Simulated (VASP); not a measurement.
OSZICAR of a VASP run on Ga3In5P8 (ordered alloy cell):

File OSZICAR:
```
       N       E                     dE             d eps       ncg     rms          rms(c)
DAV:   1     0.193168125960E+04    0.19317E+04   -0.94618E+00  3074   0.208E+01    0.429E+00
DAV:   2     0.193015745617E+04   -0.15238E+01   -0.13841E+01  2236   0.163E+01    0.888E+00
DAV:   3     0.193085224890E+04    0.69479E+00   -0.76270E-01  2720   0.405E+00    0.811E+00
DAV:   4     0.193100413773E+04    0.15189E+00   -0.43133E-02  3442   0.772E-01    0.828E+00
DAV:   5     0.193118724585E+04    0.18311E+00   -0.43792E-03  2832   0.255E-01    0.791E+00
DAV:   6     0.193807586909E+04    0.68886E+01   -0.24391E+00  2342   0.470E+00    0.816E+00
DAV:   7     0.193839524564E+04    0.31938E+00   -0.52363E-01  2362   0.234E+00    0.710E+00
DAV:   8     0.193842365357E+04    0.28408E-01   -0.24767E-02  3056   0.547E-01    0.732E+00
DAV:   9     0.193847858628E+04    0.54933E-01   -0.16039E-03  3072   0.197E-01    0.738E+00
DAV:  10     0.193848232110E+04    0.37348E-02   -0.30950E-03  2790   0.179E-01    0.757E+00
DAV:  11     0.193761065793E+04   -0.87166E+00   -0.22046E-01  3108   0.151E+00    0.232E+00
DAV:  12     0.193735722411E+04   -0.25343E+00   -0.69314E-02  3124   0.770E-01    0.103E+00
DAV:  13     0.193735587011E+04   -0.13540E-02   -0.23861E-03  2736   0.212E-01    0.100E+00
DAV:  14     0.193728884732E+04   -0.67023E-01   -0.39401E-04  3478   0.634E-02    0.101E+00
DAV:  15     0.193712130019E+04   -0.16755E+00   -0.95811E-03  2962   0.383E-01    0.200E+00
DAV:  16     0.193714317964E+04    0.21879E-01   -0.44812E-02  2852   0.122E+00    0.141E+00
DAV:  17     0.193721884498E+04    0.75665E-01   -0.16354E-02  2866   0.564E-01    0.215E+00
DAV:  18     0.193729600695E+04    0.77162E-01   -0.26195E-03  2432   0.308E-01    0.180E+00
DAV:  19     0.193747277801E+04    0.17677E+00   -0.20300E-03  2976   0.156E-01    0.165E+00
DAV:  20     0.193769426653E+04    0.22149E+00   -0.84101E-04  3146   0.103E-01    0.122E+00
DAV:  21     0.193776456987E+04    0.70303E-01   -0.91634E-04  2546   0.137E-01    0.113E+00
DAV:  22     0.193775552931E+04   -0.90406E-02   -0.16572E-04  2506   0.533E-02    0.103E+00
DAV:  23     0.193776765849E+04    0.12129E-01   -0.77660E-05  2378   0.346E-02    0.901E-01
DAV:  24     0.193773222633E+04   -0.35432E-01   -0.16038E-04  2754   0.402E-02    0.731E-01
DAV:  25     0.193774044355E+04    0.82172E-02   -0.25533E-05  2484   0.224E-02    0.708E-01
DAV:  26     0.193776567268E+04    0.25229E-01   -0.96484E-05  2732   0.365E-02    0.645E-01
DAV:  27     0.193778516041E+04    0.19488E-01   -0.39157E-05  2910   0.336E-02    0.559E-01
DAV:  28     0.193779606080E+04    0.10900E-01   -0.33975E-05  2358   0.269E-02    0.513E-01
DAV:  29     0.193782230716E+04    0.26246E-01   -0.35119E-05  2400   0.291E-02    0.445E-01
DAV:  30     0.193784784606E+04    0.25539E-01   -0.25969E-05  2352   0.307E-02    0.384E-01
DAV:  31     0.193785288243E+04    0.50364E-02   -0.23091E-05  2612   0.206E-02    0.339E-01
DAV:  32     0.193785746349E+04    0.45811E-02   -0.44382E-06  2090   0.975E-03    0.308E-01
DAV:  33     0.193787211233E+04    0.14649E-01   -0.88725E-06  2418   0.234E-02    0.257E-01
DAV:  34     0.193787301222E+04    0.89989E-03   -0.20923E-05  2906   0.245E-02    0.181E-01
DAV:  35     0.193787848346E+04    0.54712E-02   -0.19760E-05  2818   0.181E-02    0.108E-01
DAV:  36     0.193788065005E+04    0.21666E-02   -0.39055E-06  1966   0.815E-03    0.881E-02
DAV:  37     0.193788202609E+04    0.13760E-02   -0.41471E-06  2032   0.811E-03    0.783E-02
DAV:  38     0.193788642014E+04    0.43940E-02   -0.15576E-06  1436   0.523E-03    0.604E-02
DAV:  39     0.193789041914E+04    0.39990E-02   -0.19746E-06  1772   0.553E-03    0.361E-02
DAV:  40     0.193789213868E+04    0.17195E-02   -0.86051E-07  1312   0.375E-03    0.253E-02
DAV:  41     0.193789338053E+04    0.12418E-02   -0.34016E-07  1286   0.422E-03    0.179E-02
DAV:  42     0.193789438264E+04    0.10021E-02   -0.33075E-07  1298   0.275E-03    0.100E-02
DAV:  43     0.193789553501E+04    0.11524E-02   -0.22643E-07  1292   0.310E-03    0.419E-03
DAV:  44     0.193789556689E+04    0.31876E-04   -0.16904E-07  1298   0.190E-03    0.279E-03
DAV:  45     0.193789580190E+04    0.23501E-03   -0.83197E-08  1292   0.154E-03    0.353E-03
DAV:  46     0.193789583945E+04    0.37556E-04   -0.52489E-08  1286   0.102E-03    0.427E-03
DAV:  47     0.193789573000E+04   -0.10945E-03   -0.34358E-08  1274   0.102E-03    0.329E-03
DAV:  48     0.193789572826E+04   -0.17423E-05   -0.26025E-08  1280   0.854E-04    0.429E-03
DAV:  49     0.193789598386E+04    0.25560E-03   -0.18206E-08  1280   0.654E-04    0.296E-03
DAV:  50     0.193789606048E+04    0.76623E-04   -0.12962E-08  1280   0.505E-04    0.251E-03
DAV:  51     0.193789611234E+04    0.51865E-04   -0.89132E-09  1280   0.464E-04    0.221E-03
DAV:  52     0.193789619035E+04    0.78009E-04   -0.74251E-09  1274   0.423E-04    0.216E-03
DAV:  53     0.193789619161E+04    0.12514E-05   -0.55403E-09  1262   0.344E-04    0.236E-03
DAV:  54     0.193789625748E+04    0.65878E-04   -0.45870E-09  1262   0.293E-04    0.197E-03
DAV:  55     0.193789623731E+04   -0.20173E-04   -0.36386E-09  1262   0.390E-04    0.107E-03
DAV:  56     0.193789623870E+04    0.13872E-05   -0.26611E-09  1262   0.233E-04    0.102E-03
DAV:  57     0.193789624122E+04    0.25230E-05   -0.19541E-09  1262   0.230E-04    0.106E-03
DAV:  58     0.193789622857E+04   -0.12652E-04   -0.14910E-09  1262   0.162E-04    0.109E-03
DAV:  59     0.193789621780E+04   -0.10766E-04   -0.12168E-09  1262   0.155E-04    0.115E-03
DAV:  60     0.193789621848E+04    0.67643E-06   -0.10233E-09  1262   0.126E-04
   1 F= 0.19378962E+04 E0= 0.19378962E+04  d E =-.144705E-13
```

Q: Which electronic solver shows in the log?

A: It is blocked Davidson (ALGO = Normal, or the opening steps of other solvers). The INCAR had ALGO = Normal.

Q: Can the final energy be trusted as converged?

A: Self-consistency was reached. It stopped with EDIFF = 1E-6, NELM = 200 (modified Becke-Johnson potential (mBJ), plane waves, VASP's PBE PAW potentials (set 64)). mBJ is a potential without an energy functional, so only the levels count.

The cell's shape comes from a PBE relaxation.
